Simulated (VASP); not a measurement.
Here is the system:

```yaml
crystal:
  lattice:
    - [3.86779, 0.00000, 0.00000]
    - [0.00000, 3.86779, 0.00000]
    - [0.00000, 0.00000, 5.05264]
  atoms:
    - { symbol: Sn, position: [0.50000, 0.00000, 0.76982] }
    - { symbol: Sn, position: [0.00000, 0.50000, 0.23018] }
    - { symbol: O, position: [0.50000, 0.50000, 0.00000] }
    - { symbol: O, position: [0.00000, 0.00000, 0.00000] }
```

All values below come from PBE GGA, VASP's PBE PAW potentials (set 64) (plane waves; VASP). Numerical set-up: 600 eV cut-off, 6×6×4 Γ-centred mesh, Gaussian smearing of 0.050 eV, potentials Sn_d O.

Without a dispersion term in the relaxation, distances and binding between the weakly bound layers, chains or molecules are unreliable, and so is what depends on them. Unless said otherwise, spin-orbit coupling is left out, though it shifts the bands of the heavy elements here.

Each row applies one change to this cell, which was relaxed at other settings and keeps the small stress of the first row; at a fixed cut-off the stress holds a Pulay part, so it need not integrate to ΔE exactly. Stress is in GPa, positive when the cell is compressed; gaps are those on the k-mesh, and 0.00 means metallic.

| change | ΔE (meV/atom) | σxx | σyy | σzz | largest shear component, with its sign (GPa) | largest force (eV/Å) | gap (eV) |
|---|---|---|---|---|---|---|---|
| none | 0.0 | -0.04 | -0.04 | -0.08 | 0.00 | 0.000 | 0.46 |
| isotropic strain of -1.5 % | 11.1 | 4.45 | 4.45 | 3.37 | 0.00 | 0.630 | 0.31 |
| atom 1 (Sn) moved by -0.075 Å along x | [?] | [?] | [?] | [?] | [?] | [?] | [?] |
| uniaxial strain of +3.0 % along y with the ions relaxed | [?] | [?] | [?] | [?] | [?] | [?] | [?] |
| isotropic strain of +0.5 % | 0.8 | -1.34 | -1.34 | -1.09 | 0.00 | 0.192 | 0.51 |
| atom 2 (Sn) moved by -0.200 Å along y | 22.1 | 0.08 | 1.81 | 0.83 | 2.55 | 1.019 | 0.48 |
| shear strain γ_xy = -1.0 % | 0.4 | -0.03 | -0.03 | -0.07 | 0.74 | 0.000 | 0.45 |
| uniaxial strain of -0.5 % along x | 0.3 | 0.65 | 0.35 | 0.19 | 0.00 | 0.054 | 0.44 |
| biaxial strain of -2.0 % in the yz plane | 9.3 | 2.83 | 4.30 | 3.27 | 0.00 | 0.609 | 0.37 |

**Question.** Complete the blanks.

**Answer.** 
- uniaxial strain of +3.0 % along y with the ions relaxed, ΔE (meV/atom): 3.7
- uniaxial strain of +3.0 % along y with the ions relaxed, σxx: -2.09
- uniaxial strain of +3.0 % along y with the ions relaxed, σyy: -2.37
- uniaxial strain of +3.0 % along y with the ions relaxed, σzz: -0.28
- uniaxial strain of +3.0 % along y with the ions relaxed, largest shear component, with its sign (GPa): 0.00
- uniaxial strain of +3.0 % along y with the ions relaxed, largest force (eV/Å): 0.002
- uniaxial strain of +3.0 % along y with the ions relaxed, gap (eV): 0.70
- atom 1 (Sn) moved by -0.075 Å along x, ΔE (meV/atom): 2.9
- atom 1 (Sn) moved by -0.075 Å along x, σxx: 0.22
- atom 1 (Sn) moved by -0.075 Å along x, σyy: -0.03
- atom 1 (Sn) moved by -0.075 Å along x, σzz: 0.03
- atom 1 (Sn) moved by -0.075 Å along x, largest shear component, with its sign (GPa): -0.84
- atom 1 (Sn) moved by -0.075 Å along x, largest force (eV/Å): 0.314
- atom 1 (Sn) moved by -0.075 Å along x, gap (eV): 0.46

Failed runs are left out, and for metals the shear rows, which the mesh's noise covers.

The compound is SnO in the litharge structure.
